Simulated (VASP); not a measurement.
Consider the following.

```
Re
1.0
    1.37845    -2.38755     0.00000
    1.37845     2.38755     0.00000
    0.00000     0.00000     4.46652
Re
2
Cartesian
  1.37845   0.79585   1.11663
  1.37845  -0.79585   3.34989
```

Computed with r2SCAN meta-GGA, VASP's PBE PAW potentials (set 64) (plane waves; VASP). Run with 480 eV cut-off, 18×18×10 Γ-centred mesh, first-order Methfessel-Paxton smearing of 0.10 eV, potentials Re.

Each row applies one change to this cell, which was relaxed at other settings and keeps the small stress of the first row; at a fixed cut-off the stress holds a Pulay part, so it need not integrate to ΔE exactly. Stress is in GPa, positive when the cell is compressed.

| change | ΔE (meV/atom) | σxx | σyy | σzz | largest shear component, with its sign (GPa) | largest force (eV/Å) |
|---|---|---|---|---|---|---|
| none | 0.0 | 0.22 | 0.22 | -0.44 | 0.00 | 0.000 |
| isotropic strain of +0.5 % | 3.9 | -5.50 | -5.50 | -6.20 | 0.00 | 0.000 |
| isotropic strain of -0.5 % | 4.3 | 6.37 | 6.37 | 5.76 | 0.00 | 0.000 |
| isotropic strain of +1.0 % | 15.6 | -10.83 | -10.83 | -11.57 | 0.00 | 0.000 |
| isotropic strain of -1.0 % | [?] | [?] | [?] | [?] | [?] | [?] |
| isotropic strain of +1.5 % | 34.6 | -15.77 | -15.77 | -16.54 | 0.00 | 0.000 |
| isotropic strain of -1.5 % | 39.1 | 20.02 | 20.02 | 19.47 | 0.00 | 0.000 |
| isotropic strain of +2.0 % | 60.7 | -20.35 | -20.35 | -21.15 | 0.00 | 0.000 |
| isotropic strain of -2.0 % | 70.5 | 27.58 | 27.58 | 27.03 | 0.00 | 0.000 |
| isotropic strain of +2.5 % | 93.3 | -24.61 | -24.61 | -25.42 | 0.00 | 0.000 |
| isotropic strain of -2.5 % | 111.9 | 35.69 | 35.69 | 35.09 | 0.00 | 0.000 |
| isotropic strain of +3.0 % | 132.2 | -28.54 | -28.54 | -29.37 | 0.00 | 0.000 |
| isotropic strain of -3.0 % | [?] | [?] | [?] | [?] | [?] | [?] |

### Question
Complete the blanks.

### Answer

- isotropic strain of -3.0 %, ΔE (meV/atom): 163.7
- isotropic strain of -3.0 %, σxx: 44.38
- isotropic strain of -3.0 %, σyy: 44.38
- isotropic strain of -3.0 %, σzz: 43.67
- isotropic strain of -3.0 %, largest shear component, with its sign (GPa): 0.00
- isotropic strain of -3.0 %, largest force (eV/Å): 0.000
- isotropic strain of -1.0 %, ΔE (meV/atom): 17.2
- isotropic strain of -1.0 %, σxx: 12.96
- isotropic strain of -1.0 %, σyy: 12.96
- isotropic strain of -1.0 %, σzz: 12.39
- isotropic strain of -1.0 %, largest shear component, with its sign (GPa): 0.00
- isotropic strain of -1.0 %, largest force (eV/Å): 0.000

Failed runs are left out, and for metals the shear rows, which the mesh's noise covers.

The compound is Re in the hcp structure.
